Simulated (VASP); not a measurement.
Consider the following.

```
MgF2
1.0
    4.26305     0.00000     0.00000
    0.00000     4.26305     0.00000
    0.00000     0.00000     2.84840
Mg F
2 4
Direct
  0.00000   0.00000   0.00000
  0.50000   0.50000   0.50000
  0.30114   0.30114   0.00000
  0.80114   0.19886   0.50000
  0.19886   0.80114   0.50000
  0.69886   0.69886   0.00000
```

Computed with LDA (Ceperley-Alder, Perdew-Zunger), VASP's LDA PAW potentials (set 64) (plane waves; VASP). Run with 620 eV cut-off, 5×5×8 Γ-centred mesh, Gaussian smearing of 0.050 eV, potentials Mg F.

The starting cell is already compressed, at a pressure of about 30 GPa. Energy and stress use the plane-wave basis of the starting cell.

Question: The ions, cell shape and volume at an external pressure of 45.0 GPa are relaxed. Predict the relaxed structure.

Answer: 
```
MgF2
1.0
    4.18384     0.00000     0.00000
    0.00000     4.18384     0.00000
    0.00000     0.00000     2.79955
Mg F
2 4
Direct
  0.00000   0.00000   0.00000
  0.50000   0.50000   0.50000
  0.30088   0.30088   0.00000
  0.80088   0.19912   0.50000
  0.19912   0.80088   0.50000
  0.69912   0.69912   0.00000
```
Space group P4_2/mnm (136), at a tolerance of 0.03 Å.

Question: How do energy and volume change from the first to the last step?

Answer: The energy (σ→0) changes by +107.2 meV/atom and the volume by -5.3 %, in 6 ionic steps.

The compound is MgF2 in the rutile structure. This run relaxes it under an external pressure of 45 GPa. Symmetry was kept, so distortions that lower it aren't found. Rutile isn't the stable phase of MgF2 at this pressure: the real compound turns into denser structures well before it.
